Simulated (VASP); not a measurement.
Level of theory: PBEsol GGA, VASP's PBE PAW potentials (set 64) (plane waves; VASP 6.6.1).

A VASP calculation is set up with these files.

**POSCAR**
```
Mn3PtN
1
    3.7320784900     0.0000000000     0.0000000000
    0.0000000000     3.7320784900     0.0000000000
    0.0000000000     0.0000000000     3.7320784900
Mn Pt N
3 1 1
Direct
  0.0000000000   0.5000000000   0.5000000000
  0.5000000000   0.0000000000   0.5000000000
  0.5000000000   0.5000000000   0.0000000000
  0.0000000000   0.0000000000   0.0000000000
  0.5000000000   0.5000000000   0.5000000000
```

File KPOINTS:
```
k-points along high-symmetry lines
15
Line-mode
Reciprocal
  0.000000   0.000000   0.000000 ! GAMMA
  0.000000   0.500000   0.000000 ! X

  0.000000   0.500000   0.000000 ! X
  0.500000   0.500000   0.000000 ! M

  0.500000   0.500000   0.000000 ! M
  0.000000   0.000000   0.000000 ! GAMMA

  0.000000   0.000000   0.000000 ! GAMMA
  0.500000   0.500000   0.500000 ! R

  0.500000   0.500000   0.500000 ! R
  0.000000   0.500000   0.000000 ! X

  0.500000   0.500000   0.500000 ! R
  0.500000   0.500000   0.000000 ! M
```

### INCAR
```
ICHARG = 11   ! fixed density
LCHARG = F
ENCUT = 520   ! plane-wave cut-off (eV)
GGA = PS   ! PBEsol
LORBIT = 11
EDIFF = 1E-7   ! SCF stop (eV)
PREC = Accurate
ISMEAR = 0   ! Gaussian
LREAL = F   ! projection in real space or not
NELM = 100
LASPH = T   ! aspherical one-centre terms
SIGMA = 0.05   ! width (eV)
SYSTEM = Mn3PtN
ALGO = Normal   ! blocked Davidson
LMAXMIX = 6   ! l cut-off of mixed one-centre charges
LWAVE = F
```

POTCAR, in this order: Mn_pv Pt N (PBE.64 set). Program: vasp_std. Read from the step before: CHGCAR.

What VASP printed:

File OSZICAR:
```
       N       E                     dE             d eps       ncg     rms          rms(c)
DAV:   1     0.619749986836E+03    0.61975E+03   -0.31351E+04  5968   0.222E+03
DAV:   2     0.617927314726E+01   -0.61357E+03   -0.59988E+03  5904   0.599E+02
DAV:   3    -0.433137607216E+02   -0.49493E+02   -0.48386E+02  7640   0.164E+02
DAV:   4    -0.452186877582E+02   -0.19049E+01   -0.18532E+01  6640   0.294E+01
DAV:   5    -0.452588670445E+02   -0.40179E-01   -0.40046E-01  6560   0.469E+00
DAV:   6    -0.452600235156E+02   -0.11565E-02   -0.11564E-02  6816   0.797E-01
DAV:   7    -0.452600647451E+02   -0.41230E-04   -0.41230E-04  7376   0.150E-01
DAV:   8    -0.452600660838E+02   -0.13386E-05   -0.13378E-05  7016   0.228E-02
DAV:   9    -0.452600661491E+02   -0.65381E-07   -0.65219E-07  5848   0.461E-03
   1 F= -.45260066E+02 E0= -.45253917E+02  d E =-.122979E-01
```

OUTCAR:
```
 val. band max:       11.2023423811   @ k =   0.4286   0.5000   0.4286

 cond. band min:      11.2173328369   @ k =   0.1786   0.5000   0.1786



 k-point     1 :       0.0000    0.0000    0.0000
  band No.  band energies     occupation
      1     -37.4827      2.00000
      2     -37.4827      2.00000
      3     -37.4827      2.00000
      4     -37.0014      2.00000
      5     -37.0014      2.00000
      6     -37.0014      2.00000
      7     -36.9949      2.00000
      8     -36.9949      2.00000
      9     -36.9949      2.00000
     10      -6.9391      2.00000
     11       2.9884      2.00000
     12       5.1005      2.00000
     13       5.1005      2.00000
     14       5.8706      2.00000
     15       5.8706      2.00000
     16       5.8706      2.00000
     17       5.9699      2.00000
     18       5.9699      2.00000
     19       5.9699      2.00000
     20       8.8664      2.00000
     21       8.8664      2.00000
     22       8.8664      2.00000
     23      10.4772      2.00000
     24      10.4773      2.00000
     25      11.4247      0.00000
     26      11.4247      0.00000
     27      11.9989      0.00000
     28      11.9989      0.00000
     29      11.9989      0.00000
     30      12.0136      0.00000
     31      12.2090      0.00000
     32      12.2090      0.00000

 k-point     2 :       0.0000    0.0357    0.0000
  band No.  band energies     occupation
      1     -37.4824      2.00000
      2     -37.4824      2.00000
      3     -37.4822      2.00000
      4     -37.0015      2.00000
      5     -37.0015      2.00000
      6     -37.0014      2.00000
      7     -36.9956      2.00000
      8     -36.9951      2.00000
      9     -36.9951      2.00000
     10      -6.9313      2.00000
     11       2.9984      2.00000
     12       5.1062      2.00000
     13       5.1087      2.00000
     14       5.7765      2.00000
     15       5.7765      2.00000
     16       5.8766      2.00000
     17       5.9348      2.00000
...
```

The density is held fixed in this step, so its total energy and stress have no physical meaning. Unless said otherwise, spin-orbit coupling is left out, though it shifts the bands of the heavy elements here.

The structure comes from a computed database's Mn3PtN entry (Pm-3m); how it stands against other phases isn't given here. It was relaxed first, which changed the volume by -17 %. The run is not spin-polarised, so no magnetic state was tried.
